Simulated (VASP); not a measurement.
Output of a VASP run:

File OSZICAR:
```
...
DAV:   7    -0.449557814705E+01   -0.27882E-03   -0.11244E-03  2292   0.358E-01    0.817E-02
DAV:   8    -0.449560606934E+01   -0.27922E-04   -0.54242E-05  1928   0.755E-02    0.165E-02
DAV:   9    -0.449560153626E+01    0.45331E-05   -0.79344E-06  2202   0.427E-02    0.955E-03
DAV:  10    -0.449560232180E+01   -0.78554E-06   -0.91665E-07  1806   0.104E-02    0.122E-03
DAV:  11    -0.449560230885E+01    0.12953E-07   -0.19491E-08   946   0.159E-03
   2 F= -.58925942E+00 E0= -.58919221E+00  d E =0.133248E+01
       N       E                     dE             d eps       ncg     rms          rms(c)
DAV:   1    -0.348484635836E+02   -0.30353E+02   -0.86123E+02  1804   0.794E+02    0.271E+01
DAV:   2    -0.150851985734E+02    0.19763E+02   -0.42352E+01  2162   0.109E+02    0.132E+01
DAV:   3    -0.834162263020E+01    0.67436E+01   -0.23935E+01  2224   0.763E+01    0.238E+00
DAV:   4    -0.813573525985E+01    0.20589E+00   -0.18716E+00  2484   0.191E+01    0.641E-01
DAV:   5    -0.805246955417E+01    0.83266E-01   -0.55683E-02  1792   0.275E+00    0.501E-01
DAV:   6    -0.804195995435E+01    0.10510E-01   -0.92365E-03  2570   0.906E-01    0.299E-01
DAV:   7    -0.803972582874E+01    0.22341E-02   -0.63742E-03  2192   0.122E+00    0.550E-02
DAV:   8    -0.803973351381E+01   -0.76851E-05   -0.21284E-04  2174   0.166E-01    0.199E-02
DAV:   9    -0.803973022259E+01    0.32912E-05   -0.57663E-05  2186   0.121E-01    0.110E-02
DAV:  10    -0.803972988601E+01    0.33658E-06   -0.46831E-06  2476   0.265E-02    0.170E-03
DAV:  11    -0.803973021599E+01   -0.32998E-06   -0.19510E-07  1434   0.569E-03    0.189E-04
DAV:  12    -0.803973022736E+01   -0.11370E-07   -0.34368E-08   860   0.284E-03
   3 F= -.26683397E+01 E0= -.26683904E+01  d E =-.746597E+00
       N       E                     dE             d eps       ncg     rms          rms(c)
DAV:   1    -0.802625087620E+01    0.13479E-01   -0.98691E-01  1876   0.181E+01    0.117E+00
DAV:   2    -0.798830349446E+01    0.37947E-01   -0.67036E-02  2162   0.491E+00    0.516E-01
DAV:   3    -0.797966328845E+01    0.86402E-02   -0.24948E-02  2196   0.284E+00    0.827E-02
DAV:   4    -0.797923066869E+01    0.43262E-03   -0.12830E-03  1942   0.480E-01    0.174E-02
DAV:   5    -0.797921362479E+01    0.17044E-04   -0.50147E-05  2334   0.928E-02    0.823E-03
DAV:   6    -0.797921069535E+01    0.29294E-05   -0.58190E-06  1864   0.276E-02    0.334E-03
DAV:   7    -0.797921128350E+01   -0.58814E-06   -0.92939E-07  2160   0.118E-02    0.697E-04
DAV:   8    -0.797921135023E+01   -0.66732E-07   -0.34485E-08  1092   0.176E-03
   4 F= -.26735093E+01 E0= -.26735564E+01  d E =-.751767E+00
       N       E                     dE             d eps       ncg     rms          rms(c)
DAV:   1    -0.796048239979E+01    0.18729E-01   -0.17953E-01  1876   0.782E+00    0.498E-01
DAV:   2    -0.795363461021E+01    0.68478E-02   -0.11984E-02  2160   0.208E+00    0.220E-01
DAV:   3    -0.795206529069E+01    0.15693E-02   -0.45688E-03  2200   0.122E+00    0.350E-02
DAV:   4    -0.795199439536E+01    0.70895E-04   -0.24029E-04  2022   0.210E-01    0.766E-03
DAV:   5    -0.795199177643E+01    0.26189E-05   -0.91731E-06  2286   0.424E-02    0.348E-03
DAV:   6    -0.795199180249E+01   -0.26056E-07   -0.11429E-06  1946   0.117E-02    0.125E-03
DAV:   7    -0.795199209156E+01   -0.28907E-06   -0.15919E-07  1094   0.574E-03    0.275E-04
DAV:   8    -0.795199216317E+01   -0.71617E-07   -0.21134E-08   862   0.141E-03
   5 F= -.26740002E+01 E0= -.26740424E+01  d E =-.752258E+00
```

**OUTCAR**
```
------------------------ aborting loop because EDIFF is reached ----------------------------------------
  FORCE on cell =-STRESS in cart. coord.  units (eV):
  Direction    XX          YY          ZZ          XY          YZ          ZX
  --------------------------------------------------------------------------------------
  Total        5.2818133      5.2818133      5.2818133     -0.0000000     -0.0000000     -0.0000000
  in kB      150.1086039    150.1086039    150.1086039     -0.0000000     -0.0000000     -0.0000000
  external PRESSURE =       0.1086039 kB  Pullay stress =     150.0000000 kB
  volume of cell :       56.38
      direct lattice vectors                 reciprocal lattice vectors
    -0.000000000  3.043355479  3.043355479    -0.164292342  0.164292342  0.164292342
     3.043355479  0.000000000  3.043355479     0.164292342 -0.164292342  0.164292342
     3.043355479  3.043355479  0.000000000     0.164292342  0.164292342 -0.164292342
 POSITION                                       TOTAL-FORCE (eV/Angst)
 -----------------------------------------------------------------------------------
     -0.00000      0.00000      0.00000         0.000000      0.000000      0.000000
      1.52168      1.52168      1.52168        -0.000000     -0.000000     -0.000000
 -----------------------------------------------------------------------------------
    total drift:                                0.000000      0.000000      0.000000
  FREE ENERGIE OF THE ION-ELECTRON SYSTEM (eV)
  ---------------------------------------------------
  free  energy   TOTEN  =        -7.9519921632 eV

  energy  without entropy=       -7.9521187956  energy(sigma->0) =       -7.95203437
  enthalpy is  TOTEN    =        -2.6740002351 eV   P V=        5.2779919281

 reached required accuracy - stopping structural energy minimisation
```
(Selected blocks of OUTCAR.)

POSCAR:
```
Sn
1
    0.0000000000     3.2689568387     3.2689568387
    3.2689568387     0.0000000000     3.2689568387
    3.2689568387     3.2689568387     0.0000000000
Sn
2
Direct
  0.0000000000   0.0000000000   0.0000000000
  0.2500000000   0.2500000000   0.2500000000
```

Task: Write an INCAR and KPOINTS that could have produced this output.

Result: This is not unique; one that fits is the input of the run itself, PBEsol GGA, plane waves, VASP's PBE PAW potentials (set 64).

KPOINTS:
```
Automatic mesh
0
Gamma
10 10 10
0 0 0
```

### INCAR
```
! general
SYSTEM =Sn
PREC   =Accurate
ENCUT  =480
LREAL  =.False.
LASPH  =.True.

! electronic loop
EDIFF  =1E-7
NELM   =100
ALGO   =Normal
LMAXMIX=4

! smearing
ISMEAR =1
SIGMA  =0.1

! functional
GGA    =PS

! ions
IBRION =2
NSW    =40
ISIF   =3
EDIFFG =-0.01
PSTRESS=150

! output
LWAVE  =.False.
LCHARG =.False.
```

POTCAR, in this order: Sn_d (PBE.64 set). Program: vasp_std.

Energy and stress use the plane-wave basis of the starting cell.

The compound is Sn in the diamond structure, grey tin, stable below 13 °C at ambient pressure. This run relaxes it under an external pressure of 15 GPa, where real tin takes denser, metallic structures, so the compressed diamond cell is hypothetical. Symmetry was kept, so distortions that lower it aren't found.
